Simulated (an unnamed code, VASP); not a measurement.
# NiO2 (1T-NiO2 bilayer, AA): VASP beside the unnamed code, part 2 of 2

Wanted: the spread between two codes on one cell, functional and k mesh. The structure shown is the end of the unnamed-code relaxation below.

VASP 6.6.1 and the unnamed code.

So far: Set-up; the unnamed code: relaxation, PBE with D3(BJ); VASP: single point, PBE with D3(BJ).

## 3. VASP: single point, PBE with D3(BJ) (continued)

Level of this step: PBE with D3(BJ), no spin polarisation; plane waves and PAW (O, Ni) (VASP).

Numbers of over 12 decimals in the logs are rounded to 6 here.

From OUTCAR (step 3):

```text
ion  position               nearest neighbor table
   1  0.667  0.333  0.429-   5 1.88   5 1.88   5 1.88
   2  0.333  0.667  0.471-   5 1.88   5 1.88   5 1.88
   3  0.667  0.333  0.529-   6 1.88   6 1.88   6 1.88
   4  0.333  0.667  0.571-   6 1.88   6 1.88   6 1.88
   5  0.000  0.000  0.450-   2 1.88   2 1.88   2 1.88   1 1.88   1 1.88   1 1.88
   6  0.000  0.000  0.550-   3 1.88   3 1.88   3 1.88   4 1.88   4 1.88   4 1.88

  LATTYP: Found a hexagonal cell.
 ALAT       =     2.8122418883
 C/A-ratio  =    15.9231105208

 Subroutine GETGRP returns: Found 12 space group operations
 (whereof 12 operations were pure point group operations)

The static configuration has the point symmetry D_3d.

 Found     19 irreducible k-points:

   k-points           NKPTS =     19   k-points in BZ     NKDIM =     19   number of bands    NBANDS=     28

   dimension x,y,z NGX =    24 NGY =   24 NGZ =  336
   dimension x,y,z NGXF=    48 NGYF=   48 NGZF=  672

   ENCUT  =  520.0 eV  38.22 Ry    6.18 a.u.   5.23  5.23 83.26*2*pi/ulx,y,z

   NELECT =      44.0000    total number of electrons

 k-points in reciprocal lattice and weights: Automatic mesh
   0.00000000  0.00000000  0.00000000       0.007
   0.08333333 -0.00000000  0.00000000       0.042
   0.16666667 -0.00000000  0.00000000       0.042
   0.25000000 -0.00000000  0.00000000       0.042
   0.33333333 -0.00000000  0.00000000       0.042
   0.41666667 -0.00000000  0.00000000       0.042
   0.50000000 -0.00000000  0.00000000       0.021
   0.08333333  0.08333333  0.00000000       0.042
   0.16666667  0.08333333  0.00000000       0.083
[...]
0.33333333  0.25000000  0.00000000       0.083
   0.33333333  0.33333333  0.00000000       0.014

 dipolmoment           0.000000      0.000000     -0.000000 electrons x Angstroem

 average (electrostatic) potential at core
       1 -80.9380       2 -80.9617       3 -80.9617       4 -80.9380       5 -98.0804
       6 -98.0804

 E-fermi :  -5.3170

 k-point     1 :       0.0000    0.0000    0.0000
  band No.  band energies     occupation
    ...
     18      -6.8373      2.00000
     19      -6.8373      2.00000
     20      -6.7918      2.00000
     21      -6.1527      2.00000
     22      -5.9481      1.99999
     23      -3.6236      0.00000
     24      -3.6236      0.00000
     25      -3.5939      0.00000
     26      -3.5939      0.00000
     27       1.4445      0.00000
    ...

 k-point     2 :       0.0833   -0.0000    0.0000
  band No.  band energies     occupation
    ...
     18      -6.7439      2.00000
     19      -6.7187      2.00000
     20      -6.6709      2.00000
     21      -6.0905      2.00000
     22      -5.8660      1.99997
     23      -3.8436      0.00000
     24      -3.8258      0.00000
     25      -3.6768      0.00000
     26      -3.6436      0.00000
     27       1.6658      0.00000
    ...

 k-point     3 :       0.1667   -0.0000    0.0000
  band No.  band energies     occupation
    ...
     18      -6.6014      2.00000
     19      -6.5758      2.00000
     20      -6.4524      2.00000
     21      -6.0969      2.00000
     22      -5.8698      1.99997
     23      -4.3748      0.00000
     24      -4.3132      0.00000
     25      -3.7852      0.00000
     26      -3.7450      0.00000
     27       2.2565      0.00000
    ...

 Edisp (eV)   -0.77813

  Total       0.24066     0.24066     0.03215     0.00000    -0.00000     0.00000
  in kB       1.25720     1.25720     0.16797     0.00000    -0.00000     0.00000
  external pressure =        0.89 kB  Pullay stress =        0.00 kB

  energy-cutoff  :      520.00
  volume of cell :      306.70
      direct lattice vectors                 reciprocal lattice vectors
     2.812241888  0.000000000  0.000000000     0.355588189  0.205298937  0.000000000
    -1.406120944  2.435472917  0.000000000     0.000000000  0.410597873  0.000000000
     0.000000000  0.000000000 44.779638399     0.000000000  0.000000000  0.022331578

 POSITION                                       TOTAL-FORCE (eV/Angst)
 -----------------------------------------------------------------------------------
      1.40612      0.81182     19.21295         0.000000      0.000000     -0.066038
     -0.00000      1.62365     21.10079        -0.000000      0.000000      0.068159
      1.40612      0.81182     23.67885         0.000000      0.000000     -0.068159
     -0.00000      1.62365     25.56668        -0.000000     -0.000000      0.066038
      0.00000      0.00000     20.15868         0.000000      0.000000      0.000876
      0.00000      0.00000     24.62096        -0.000000     -0.000000     -0.000876
 -----------------------------------------------------------------------------------
    total drift:                               -0.000000      0.000000      0.000000

  FREE ENERGIE OF THE ION-ELECTRON SYSTEM (eV)
  ---------------------------------------------------
  free  energy   TOTEN  =       -35.6912256299 eV

  energy  without entropy=      -35.6912191058  energy(sigma->0) =      -35.69122237

 vacuum level on the upper side and lower side of the slab         2.186         2.186

 total charge
# of ion       s       p       d       tot
------------------------------------------
    1        1.593   3.320   0.000   4.913
    2        1.594   3.322   0.000   4.916
    3        1.594   3.322   0.000   4.916
    4        1.593   3.320   0.000   4.913
    5        0.501   0.791   8.197   9.490
    6        0.501   0.791   8.197   9.490
--------------------------------------------------
tot          7.376  14.868  16.395  38.638

[... 3 further parts left out ...]
```

This run has no spin polarisation, so a moment on Ni, if there is one, isn't seen.

## 4. Comparison

Known differences besides the potentials themselves: the unnamed code cuts the interaction across the vacuum, VASP repeats the sheet with a dipole correction (LDIPOL); the data sets hold 60 valence electrons in the unnamed code (on its default PAW (the set named soft_2) files) and 44 in VASP; the cutoff is 420 eV in the unnamed code and 520 eV in VASP. Total energies have different zeros and are not compared.

The two programs side by side:

```tsv
quantity	unnamed code	VASP	difference
gap on the k mesh (eV)	1.069	1.040	+0.029
```

Forces (eV/Å; atoms numbered as in POSCAR):

```tsv
atom	unnamed code x, y, z	VASP x, y, z
O1	0.000, 0.000, 0.000	0.000, 0.000, -0.066
O2	0.000, 0.000, 0.000	0.000, 0.000, 0.068
O3	0.000, 0.000, 0.000	0.000, 0.000, -0.068
O4	0.000, 0.000, 0.000	0.000, 0.000, 0.066
Ni5	0.000, 0.000, 0.000	0.000, 0.000, 0.001
Ni6	0.000, 0.000, 0.000	0.000, 0.000, -0.001
```

The forces differ by 32 meV/Å r.m.s., where the r.m.s. force is 0.000 eV/Å in the unnamed code and 0.032 eV/Å in VASP: the atoms lie near their places of rest in the unnamed code, so a percentage would say little (all taken over all components). A gap on the mesh is an upper bound, since the band edges may lie between its points. VASP's last cycles still show a density residual of 4e-03, so its state may not be settled. Where the cell holds vacuum, a pressure given here is an average over it and none of the material.

## 5. Other set-ups

Further runs change the set-up of one program: the unnamed code's method, potentials or start, or VASP's data sets, cutoff or form of LDA. The table gives the unnamed code less VASP for each quantity, since a change that brings one quantity closer may part another.

```tsv
run	r.m.s. force difference (meV/Å)	gap on the k mesh (eV)
as above	32	0.029
VASP with the data sets O and Ni_sv_GW	17	0.0076
```

## 6. Summary of results

```yaml
r_m_s_force_difference_single_point_pbe_with_d3_bj: 32 meV/Å
```

The r.m.s. force difference is 32 meV/Å (single point, PBE with D3(BJ)), beyond the 12 meV/Å picked in this series as the mark of a large difference. The data sets hold unlike numbers of valence electrons (60 in the unnamed code and 44 in VASP), so part of the differences may come from the potentials. Single point, PBE with D3(BJ), VASP with the data sets O and Ni_sv_GW: r.m.s. force difference goes from 32 to 17 meV/Å; the difference in gap on the k mesh goes from 0.029 to 0.0076 eV. How closely two codes agree says nothing of how well the functional describes the real material.

[Lines on the potential files, build, host, timing and source positions are cut from VASP's logs without a mark.]

[Logs are printed without paths, hosts, clocks, repeated set-up lines and the standing remarks that a program may print on its own settings, such as how far it seeks lower states.]

[Hosts, paths, dates, database ids (printed as entryN), source tags and the programs' standing remarks are cut or masked in the printed files.]

[VASP runs that did not converge can be left out without a line of their own.]
